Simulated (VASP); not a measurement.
Crystal: TiSnS4.

```xyz
6
Lattice="0.0000 3.9596 3.9596 3.9596 0.0000 3.9596 3.9596 3.9596 0.0000" Properties=species:S:1:pos:R:3 pbc="T T T"
Ti    1.9798    1.9798    1.9798
Sn    3.9596    3.9596    3.9596
S     6.9203    6.9203    6.9203
S     4.9584    4.9584    6.9203
S     4.9584    6.9203    4.9584
S     6.9203    4.9584    4.9584
```

The cell was built by a generator and needn't be a form met in nature.

- Program: VASP 6.6.1
- Task: relaxation of cell and atoms
- Functional: PBE
- Potentials or basis: VASP PAW PBE potentials, release 64 (Ti_sv, Sn_d, S)
- Cutoff: 520 eV
- k mesh: 3 × 3 × 3
- Occupations: gaussian, width 0.15 eV
- Spin: no spin polarisation

At the start: pressure -7.4 GPa; volume 20.69 Å³/atom.

**Question.** Where does the relaxation end?

**Answer.** Over 5 steps the energy falls by 73.3 meV/atom and the volume is 18.03 Å³/atom (-12.9 %); space group F-43m (No. 216, to 0.05 Å).

The path:
| step | energy change (eV) | largest force (eV/Å) | pressure (GPa) | volume (Å³) |
| --- | --- | --- | --- | --- |
| 1 | 0.0000 | 0.1825 | -7.41 | 124.16 |
| 2 | -0.4305 | 0.1816 | 0.42 | 107.75 |
| 3 | -0.4306 | 0.1925 | -0.11 | 108.22 |
| 4 | -0.4363 | 0.1228 | -0.17 | 108.21 |
| 5 | -0.4397 | 0.0364 | -0.19 | 108.19 |

Final structure:
```
Ti Sn S
1.0
     0.00000    3.78194    3.78194
     3.78194    0.00000    3.78194
     3.78194    3.78194    0.00000
Ti Sn S
1 1 4
Cartesian
  1.8910 1.8910 1.8910
  3.7819 3.7819 3.7819
  6.6291 6.6291 6.6291
  4.7167 4.7167 6.6291
  4.7167 6.6291 4.7167
  6.6291 4.7167 4.7167
```

Caveat: the k mesh is coarse (spacing up to 0.46 Å⁻¹), so the values aren't converged; the relaxation stopped at a loose force limit of 0.08 eV/Å, so its end isn't a converged minimum.

The PBE cell relaxation behind this (6 atoms in its input) needed 56 s of wall time on one MPI rank of Intel Xeon Platinum 8488C (Sapphire Rapids). Command: `mpirun -np 1 vasp_std > vasp.out`. The host was shared with other jobs, which can slow a run.
